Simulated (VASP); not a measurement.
# BaLu with r2SCAN: from relaxation to properties, part 2 of 4

What structure does BaLu take at this level, and what are its properties? The cell is invented: it takes the structure of a Materials Project entry for SbPb (space group 225 there), with all of its atoms replaced by other elements, volume scaled by an estimate. It may not be a known or stable phase.

VASP 6.6.1, plane waves and PAW; the level of theory is named at each step.

Still holding for the runs below: The data set Lu_3 holds the 4f electrons frozen in the core, so no f bands or f moments appear. This run has no spin polarisation. Its electron count is odd, so without a moment it is a metal by construction. The k-mesh is coarse for a metal.

So far. Step 2 (Rough relaxation of the start cell): It ends with forces that vanish by symmetry and a pressure of 0.05 GPa.

**3. Relaxing cell and atoms (r2SCAN)**

Level of this step: r2SCAN, 4f electrons in the core; plane waves and PAW (Lu_3, Ba_sv); invented cell (VASP).

Properties are meant for the cell that this level of theory prefers, so cell and atoms are relaxed first (ISIF = 3) until forces and stress are small; EDIFFG sets the threshold.

File INCAR:

```
SYSTEM = BaLu
PREC = Accurate
ENCUT = 400
EDIFF = 1E-06
NELM = 100
ISMEAR = 0
SIGMA = 0.05
LREAL = .FALSE.
ALGO = Normal
METAGGA = R2SCAN
LASPH = .TRUE.
NBANDS = 15
LORBIT = 11
LWAVE = .FALSE.
LCHARG = .FALSE.
IBRION = 2
NSW = 60
ISIF = 3
EDIFFG = -0.01
```

File POSCAR:

```
BaLu
1.0
    0.0000000000      3.5873395300      3.5873395300
    3.5873395300      0.0000000000      3.5873395300
    3.5873395300      3.5873395300      0.0000000000
Lu Ba
1 1
Direct
    0.5000000000      0.5000000000      0.5000000000
    0.0000000000      0.0000000000      0.0000000000
```

File KPOINTS:

```
Automatic mesh
0
Gamma
6 6 6
0 0 0
```

Potentials, in the order of the species: Lu_3 and Ba_sv (PBE family, release 64).

Launch:

```console
mpirun -np 1 vasp_std
```

Log:

```text
[banner, memory and clock lines left out]
running    1 mpi-ranks, on    1 nodes
 distrk:  each k-point on    1 cores,    1 groups
 distr:  one band on    1 cores,    1 groups

 POSCAR found type information on POSCAR LuBa
 POSCAR found :  2 types and       2 ions
 [... a notice as in an earlier step ...]

 LDA part: xc-table for (None), standard interpolation
 POSCAR, INCAR and KPOINTS ok, starting setup
 FFT: planning ... GRIDC
 FFT: planning ... GRID_SOFT
 FFT: planning ... GRID
 WAVECAR not read
 entering main loop
       N       E                     dE             d eps       ncg     rms          rms(c)
DAV:   1     0.283089623491E+02    0.28309E+02   -0.73408E+03   728   0.101E+03
DAV:   2    -0.610355971595E+02   -0.89345E+02   -0.87237E+02   850   0.361E+02
DAV:   3    -0.665531931721E+02   -0.55176E+01   -0.54628E+01   831   0.607E+01
DAV:   4    -0.667012517488E+02   -0.14806E+00   -0.14782E+00   605   0.743E+00
DAV:   5    -0.667134761435E+02   -0.12224E-01   -0.12216E-01   804   0.212E+00    0.120E+01
DAV:   6    -0.626354137257E+02    0.40781E+01   -0.25985E+00   776   0.128E+01    0.665E+00
DAV:   7    -0.626514942006E+02   -0.16080E-01   -0.34189E-01   872   0.669E+00    0.138E+00
DAV:   8    -0.626564039502E+02   -0.49097E-02   -0.19921E-02   593   0.106E+00    0.310E-01
DAV:   9    -0.626565778126E+02   -0.17386E-03   -0.55756E-03   880   0.701E-01    0.106E-01
DAV:  10    -0.626566525244E+02   -0.74712E-04   -0.58445E-04   728   0.196E-01    0.700E-02
DAV:  11    -0.626567055520E+02   -0.53028E-04   -0.18210E-04   761   0.121E-01    0.159E-02
DAV:  12    -0.626567064173E+02   -0.86524E-06   -0.24399E-05   788   0.365E-02    0.479E-03
DAV:  13    -0.626567067073E+02   -0.28997E-06   -0.14085E-06   575   0.114E-02
   1 F= -.62656707E+02 E0= -.62654170E+02  d E =-.626567E+02
 curvature:   0.00 expect dE= 0.000E+00 dE for cont linesearch  0.000E+00
 trial: gam= 0.00000 g(F)=  0.416E-59 g(S)=  0.698E-03 ort = 0.000E+00 (trialstep = 0.100E+01)
 search vector abs. value=  0.698E-03
 bond charge predicted
       N       E                     dE             d eps       ncg     rms          rms(c)
DAV:   1    -0.626606626617E+02   -0.39562E-02   -0.11945E-01   568   0.531E+00    0.345E-01
DAV:   2    -0.626581879136E+02    0.24747E-02   -0.79689E-03   714   0.958E-01    0.162E-01
DAV:   3    -0.626571755323E+02    0.10124E-02   -0.31731E-03   764   0.624E-01    0.665E-02
DAV:   4    -0.626571943376E+02   -0.18805E-04   -0.23141E-04   835   0.111E-01    0.331E-02
DAV:   5    -0.626572017738E+02   -0.74363E-05   -0.40345E-05   816   0.381E-02    0.655E-03
DAV:   6    -0.626572019369E+02   -0.16310E-06   -0.42426E-06   732   0.232E-02
   2 F= -.62657202E+02 E0= -.62654812E+02  d E =-.495230E-03
 trial-energy change:   -0.000495  1 .order   -0.000491   -0.000698   -0.000285
 step:   1.6902(harm=  1.6902)  dis= 0.00000  next Energy=   -62.657296 (dE=-0.590E-03)
 bond charge predicted
       N       E                     dE             d eps       ncg     rms          rms(c)
DAV:   1    -0.626589409093E+02   -0.17391E-02   -0.56653E-02   568   0.365E+00    0.233E-01
DAV:   2    -0.626577930629E+02    0.11478E-02   -0.38034E-03   714   0.651E-01    0.112E-01
DAV:   3    -0.626573012400E+02    0.49182E-03   -0.15740E-03   738   0.443E-01    0.414E-02
DAV:   4    -0.626573096514E+02   -0.84114E-05   -0.11318E-04   898   0.789E-02    0.211E-02
DAV:   5    -0.626573109848E+02   -0.13334E-05   -0.11541E-05   744   0.208E-02    0.457E-03
DAV:   6    -0.626573107649E+02    0.21986E-06   -0.25494E-06   599   0.170E-02
   3 F= -.62657311E+02 E0= -.62655008E+02  d E =-.604058E-03
 curvature:  -0.85 expect dE=-0.178E-06 dE for cont linesearch -0.178E-06
 trial: gam=-0.01709 g(F)=  0.151E-59 g(S)=  0.211E-06 ort = 0.121E-04 (trialstep = 0.114E+01)
 search vector abs. value=  0.164E-09
 reached required accuracy - stopping structural energy minimisation
```

Run time: 76 s. Hardware: 1 MPI rank of Intel Xeon 6975P-C (Granite Rapids), shared host; peak memory 0.23 GiB.

Parts of OUTCAR (step 3):

```text
  LATTYP: Found a face centered cubic cell.
 ALAT       =     7.1746790600

The static configuration has the point symmetry O_h .

 Found     16 irreducible k-points:

   k-points           NKPTS =     16   k-points in BZ     NKDIM =     16   number of bands    NBANDS=     15

   dimension x,y,z NGX =    36 NGY =   36 NGZ =   36
   dimension x,y,z NGXF=    72 NGYF=   72 NGZF=   72

   ENCUT  =  400.0 eV  29.40 Ry    5.42 a.u.   8.27  8.27  8.27*2*pi/ulx,y,z

   NELECT =      19.0000    total number of electrons

 E-fermi :   1.9782

 k-point     1 :       0.0000    0.0000    0.0000
  band No.  band energies     occupation
    ...
      9       1.6371      2.00000
     10       1.6371      2.00000
     11       1.6371      2.00000
     12       1.8736      1.99690
     13       1.8736      1.99690
     14       6.9220      0.00000
     15       7.2396      0.00000

 k-point     2 :       0.1667    0.0000    0.0000
  band No.  band energies     occupation
    ...
      7     -12.1111      2.00000
      8      -1.9024      2.00000
      9       1.5223      2.00000
     10       1.8745      1.99662
     11       1.8745      1.99662
     12       2.0791      0.00431
     13       2.0791      0.00431
     14       5.7185      0.00000
     15       6.3150      0.00000

  Total        0.0017084      0.0017084      0.0017084      0.0000000      0.0000000     -0.0000000
  in kB        0.0292917      0.0292917      0.0292917      0.0000000      0.0000000     -0.0000000
  external PRESSURE =       0.0292917 kB  Pullay stress =       0.0000000 kB

  energy-cutoff  :      400.00
  volume of cell :       93.44
      direct lattice vectors                 reciprocal lattice vectors
    -0.000000000  3.601702291  3.601702291    -0.138823245  0.138823245  0.138823245
     3.601702291  0.000000000  3.601702291     0.138823245 -0.138823245  0.138823245
     3.601702291  3.601702291  0.000000000     0.138823245  0.138823245 -0.138823245

 POSITION                                       TOTAL-FORCE (eV/Angst)
 -----------------------------------------------------------------------------------
      3.60170      3.60170      3.60170        -0.000000     -0.000000     -0.000000
      0.00000      0.00000      0.00000         0.000000      0.000000      0.000000
 -----------------------------------------------------------------------------------
    total drift:                                0.000000      0.000000      0.000000

  FREE ENERGIE OF THE ION-ELECTRON SYSTEM (eV)
  ---------------------------------------------------
  free  energy   TOTEN  =       -62.6573107649 eV

  energy  without entropy=      -62.6527051363  energy(sigma->0) =      -62.65500795

 total charge
# of ion       s       p       d       tot
------------------------------------------
    1        0.609   6.208   0.630   7.448
    2        2.039   5.564   0.417   8.020
--------------------------------------------------
tot          2.648  11.773   1.047  15.467

[... 2 parts as in an earlier step ...]

[... 7 further parts left out ...]
```

The steps of the relaxation:

```
step  energy less that of the first step (eV)  largest force (eV/Å)  pressure (GPa)  volume (Å³)
   1                                   0.0000                0.0000            0.17        92.33
   2                                  -0.0005                0.0000            0.07        92.99
   3                                  -0.0006                0.0000            0.00        93.44
```

```
conventional cell, symmetrised  before  after  change
                         a (Å)   7.175  7.203  +0.4 %
                         b (Å)   7.175  7.203  +0.4 %
                         c (Å)   7.175  7.203  +0.4 %
              volume (Å³/atom)   46.17  46.72  +1.2 %
```

The relaxed structure:

```xyz
2
Lattice="0.0000 3.6017 3.6017 3.6017 0.0000 3.6017 3.6017 3.6017 0.0000" Properties=species:S:1:pos:R:3 pbc="T T T"
Lu    3.6017    3.6017    3.6017
Ba    0.0000    0.0000    0.0000
```

This step gave:

```yaml
irreducible_k_points: 16
free_energy_toten: -62.6573 eV
energy_at_zero_smearing: -62.6550 eV
fermi_energy: 1.978 eV
pressure: 0.002929 GPa
scf_cycles_over_all_ionic_steps: 25
```

It ends with forces that vanish by symmetry and a pressure of 0.00 GPa.

**4. Second relaxation**

The basis stayed that of the start cell while the cell moved. A rerun from the cell reached resets it; the error of the finite cutoff stays.

INCAR is that of step 3.

File POSCAR:

```
BaLu
1.0
    0.0000000000      3.6017022906      3.6017022906
    3.6017022906      0.0000000000      3.6017022906
    3.6017022906      3.6017022906      0.0000000000
Lu Ba
1 1
Direct
    0.5000000000      0.5000000000      0.5000000000
    0.0000000000      0.0000000000      0.0000000000
```

KPOINTS is that of step 3.

Launch:

```console
mpirun -np 1 vasp_std
```

Log:

```text
[... set-up lines as in an earlier step ...]
 entering main loop
       N       E                     dE             d eps       ncg     rms          rms(c)
DAV:   1     0.299218988220E+02    0.29922E+02   -0.75453E+03   720   0.103E+03
DAV:   2    -0.611503321837E+02   -0.91072E+02   -0.88943E+02   840   0.371E+02
DAV:   3    -0.665343674679E+02   -0.53840E+01   -0.53200E+01   831   0.596E+01
DAV:   4    -0.667019197994E+02   -0.16755E+00   -0.16671E+00   625   0.780E+00
DAV:   5    -0.667187810325E+02   -0.16861E-01   -0.16859E-01   843   0.204E+00    0.120E+01
DAV:   6    -0.626373215404E+02    0.40815E+01   -0.26694E+00   761   0.126E+01    0.672E+00
DAV:   7    -0.626517935851E+02   -0.14472E-01   -0.34261E-01   856   0.675E+00    0.137E+00
DAV:   8    -0.626569840387E+02   -0.51905E-02   -0.19996E-02   599   0.104E+00    0.330E-01
DAV:   9    -0.626572473975E+02   -0.26336E-03   -0.58797E-03   834   0.745E-01    0.114E-01
DAV:  10    -0.626573357010E+02   -0.88304E-04   -0.62195E-04   717   0.197E-01    0.804E-02
DAV:  11    -0.626573942349E+02   -0.58534E-04   -0.20054E-04   750   0.123E-01    0.150E-02
DAV:  12    -0.626573953577E+02   -0.11228E-05   -0.27357E-05   754   0.404E-02    0.517E-03
DAV:  13    -0.626573957803E+02   -0.42254E-06   -0.18763E-06   547   0.128E-02
   1 F= -.62657396E+02 E0= -.62655093E+02  d E =-.626574E+02
 curvature:   0.00 expect dE= 0.000E+00 dE for cont linesearch  0.000E+00
 trial: gam= 0.00000 g(F)=  0.440E-60 g(S)=  0.930E-06 ort = 0.000E+00 (trialstep = 0.100E+01)
 search vector abs. value=  0.930E-06
 reached required accuracy - stopping structural energy minimisation
```

Run time: 36 s. Hardware: 1 MPI rank; peak memory 0.21 GiB.

OUTCAR, selected parts (step 4):

```text
  LATTYP: Found a face centered cubic cell.
 ALAT       =     7.2034045812

The static configuration has the point symmetry O_h .

 Found     16 irreducible k-points:

   ENCUT  =  400.0 eV  29.40 Ry    5.42 a.u.   8.31  8.31  8.31*2*pi/ulx,y,z

   NELECT =      19.0000    total number of electrons

 E-fermi :   1.9781

 k-point     1 :       0.0000    0.0000    0.0000
  band No.  band energies     occupation
    ...
      9       1.6371      2.00000
     10       1.6371      2.00000
     11       1.6371      2.00000
     12       1.8736      1.99689
     13       1.8736      1.99689
     14       6.9220      0.00000
     15       7.2400      0.00000

 k-point     2 :       0.1667    0.0000    0.0000
  band No.  band energies     occupation
    ...
      7     -12.1113      2.00000
      8      -1.9025      2.00000
      9       1.5222      2.00000
     10       1.8745      1.99662
     11       1.8745      1.99662
     12       2.0791      0.00430
     13       2.0791      0.00430
     14       5.7184      0.00000
     15       6.3149      0.00000

  Total        0.0035846      0.0035846      0.0035846      0.0000000      0.0000000      0.0000000
  in kB        0.0614605      0.0614605      0.0614605      0.0000000      0.0000000      0.0000000
  external PRESSURE =       0.0614605 kB  Pullay stress =       0.0000000 kB

  energy-cutoff  :      400.00
  volume of cell :       93.44
      direct lattice vectors                 reciprocal lattice vectors
     0.000000000  3.601702291  3.601702291    -0.138823245  0.138823245  0.138823245
     3.601702291  0.000000000  3.601702291     0.138823245 -0.138823245  0.138823245
     3.601702291  3.601702291  0.000000000     0.138823245  0.138823245 -0.138823245

 POSITION                                       TOTAL-FORCE (eV/Angst)
 -----------------------------------------------------------------------------------
      3.60170      3.60170      3.60170         0.000000     -0.000000      0.000000
      0.00000      0.00000      0.00000        -0.000000      0.000000     -0.000000
 -----------------------------------------------------------------------------------
    total drift:                                0.000000      0.000000      0.000000

  FREE ENERGIE OF THE ION-ELECTRON SYSTEM (eV)
  ---------------------------------------------------
  free  energy   TOTEN  =       -62.6573957803 eV

  energy  without entropy=      -62.6527908429  energy(sigma->0) =      -62.65509331

[... 6 parts as in an earlier step ...]

[... 6 further parts left out ...]
```

Little changed from the start: no atom moved by 0.005 Å and no cell edge by 0.1 %.

Numbers from this step:

```
free energy (TOTEN)             : -62.6574 eV
energy at zero smearing         : -62.6551 eV
pressure                        : 0.006146 GPa
SCF cycles over all ionic steps : 13
```

It ends with forces that vanish by symmetry and a pressure of 0.01 GPa. The volume moved by under 0.01 %: the run met its threshold at the first step.

**5. Density, ELF and potential (r2SCAN)**

The relaxed cell gets a fresh self-consistent run, on a basis set for its own volume, to fix the density and to check the remaining stress.

INCAR: that of step 4 with these lines changed.

```diff
@@ -14,6 +14,5 @@
 LWAVE = .FALSE.
-LCHARG = .FALSE.
-IBRION = 2
-NSW = 60
-ISIF = 3
-EDIFFG = -0.01
+LCHARG = .TRUE.
+ISIF = 2
+LELF = .TRUE.
+LVHAR = .TRUE.
```

POSCAR is that of step 4.

KPOINTS is that of step 4.

Launch:

```console
mpirun -np 1 vasp_std
```

Log:

```text
[... set-up lines as in an earlier step ...]
 entering main loop
       N       E                     dE             d eps       ncg     rms          rms(c)
[... 13 cycles as in an earlier step ...]
   1 F= -.62657396E+02 E0= -.62655093E+02  d E =-.460494E-02
```

Run time: 36 s. Hardware: 1 MPI rank; peak memory 0.21 GiB.

Parts of OUTCAR (step 5):

```text
   NELECT =      19.0000    total number of electrons

 E-fermi :   1.9781

[... 20 parts as in an earlier step ...]

[... 2 further parts left out ...]
```

This step gave:

```yaml
scf_cycles: 13
```

Valence electrons inside each PAW sphere by angular momentum. Sphere charges, by row:

```
atom  s (e)  p (e)  d (e)  tot (e)
 Lu1  0.609  6.208   0.63    7.448
 Ba2  2.039  5.564  0.417     8.02
```

ELF in the ac plane of the cell as run, not the conventional one, at fractional y = 0.000, with atoms of Ba within 0.2 Å of it. It is the smooth field of the valence electrons, not physical close to the nuclei.

Ten even steps from '_' (0.10) to '@' (0.87), each cell a mean:
```
**##@@%%--__::==--__..##@@%%
@@@@@@@@==__..====::__::%%@@
@@@@@@%%==____==++==::__::##
==**##++..____==****==::__..
__......____..==**##**==::__
..________..::==++****++==--
----::::::----==============
--==++++++++==--::..____..::
__::==******++--..__________
____..==****++::____..====--
**::__..==**++::__..++%%@@%%
@@%%--__..==++::__..##@@@@@@
%%@@%%::__::==--__..**@@@@##
==%%@@**____----..__==@@@@**
```
Columns run along a (5.1 Å), rows up along c (5.1 Å). Atoms in or near the plane, at fractional coordinates: Ba at (0.00, 0.00).

Electrostatic potential energy in the ac plane of the cell as run, not the conventional one, at fractional y = 0.000, with atoms of Ba within 0.2 Å of it. With pseudopotentials it is smooth inside the atoms' cores, unlike the true potential.

Ten even steps from '_' (-25 eV) to '@' (3 eV), each cell a mean:
```
____::++##@@@@@@@@@@%%++--__
..__::==**%%@@@@@@@@@@##++--
==--==++##%%@@@@@@@@@@%%##++
********##%%@@@@@@@@@@@@@@%%
%%%%##%%%%@@@@@@@@@@@@@@@@@@
@@@@@@@@@@@@@@@@@@@@@@@@@@@@
@@@@@@@@@@@@@@@@@@@@@@@@@@@@
@@@@@@@@@@@@@@@@@@@@@@@@@@@@
@@@@@@@@@@@@@@@@@@@@%%%%%%@@
%%@@@@@@@@@@@@@@@@%%####**##
**##%%@@@@@@@@@@@@%%**++==++
--++##%%@@@@@@@@@@##**==::::
__::++##@@@@@@@@@@%%**--____
____--**%%@@@@@@@@%%**==..__
```
Columns run along a (5.1 Å; values clipped at the 3rd and 97th percentile), rows up along c (5.1 Å). Atoms in or near the plane, at fractional coordinates: Ba at (0.00, 0.00).

Valence density in the ac plane of the cell as run, not the conventional one, at fractional y = 0.000, with atoms of Ba within 0.2 Å of it. It is the smooth field of the valence electrons, not physical close to the nuclei.

Values in e/Å³, 14 rows by 14 columns, each cell a mean:
```
0.6 1.0 1.3 0.6 0.2 0.1 0.1 0.1 0.1 0.1 0.1 0.5 1.1 1.2
1.3 1.3 1.2 0.7 0.2 0.1 0.1 0.1 0.1 0.1 0.1 0.2 0.5 1.1
0.8 1.0 0.9 0.5 0.2 0.1 0.1 0.1 0.1 0.1 0.1 0.1 0.2 0.5
0.3 0.4 0.4 0.3 0.1 0.1 0.1 0.1 0.1 0.1 0.1 0.1 0.1 0.1
0.1 0.1 0.1 0.1 0.1 0.1 0.1 0.1 0.1 0.1 0.1 0.1 0.1 0.1
0.1 0.1 0.1 0.1 0.1 0.1 0.1 0.1 0.1 0.1 0.1 0.1 0.1 0.1
0.1 0.1 0.1 0.1 0.1 0.1 0.1 0.1 0.1 0.1 0.1 0.1 0.1 0.1
0.1 0.1 0.1 0.1 0.1 0.1 0.1 0.1 0.1 0.1 0.1 0.1 0.1 0.1
0.1 0.1 0.1 0.1 0.1 0.1 0.1 0.1 0.1 0.1 0.1 0.1 0.1 0.1
0.1 0.1 0.1 0.1 0.1 0.1 0.1 0.1 0.1 0.1 0.1 0.2 0.2 0.2
0.4 0.2 0.1 0.1 0.1 0.1 0.1 0.1 0.1 0.1 0.3 0.5 0.7 0.6
1.0 0.6 0.2 0.1 0.1 0.1 0.1 0.1 0.1 0.1 0.4 0.9 1.2 1.3
1.2 1.2 0.6 0.2 0.1 0.1 0.1 0.1 0.1 0.1 0.4 1.0 1.3 1.0
0.4 1.2 1.0 0.4 0.1 0.1 0.1 0.1 0.1 0.1 0.3 0.8 1.3 0.6
```
Columns run along a (5.1 Å), rows up along c (5.1 Å). Atoms in or near the plane, at fractional coordinates: Ba at (0.00, 0.00).

In this run the pressure is 0.01 GPa, small enough to go on; single stress components reach 0.01 GPa.

(Continued in part 3 of 4.)

[Lines on the potential files, build, host, timing and source positions are cut from VASP's logs without a mark.]

[Logs are printed without paths, hosts, clocks, repeated set-up lines and the standing remarks that a program may print on its own settings, such as how far it seeks lower states.]

[Hosts, paths, dates, database ids (printed as entryN), source tags and the programs' standing remarks are cut or masked in the printed files.]

[A measured line is paired with the nearest computed mode of its activity, which favours agreement.]

[In band tables of VASP the shares of atoms and orbitals are scaled to a sum of 1 inside the atoms' spheres.]
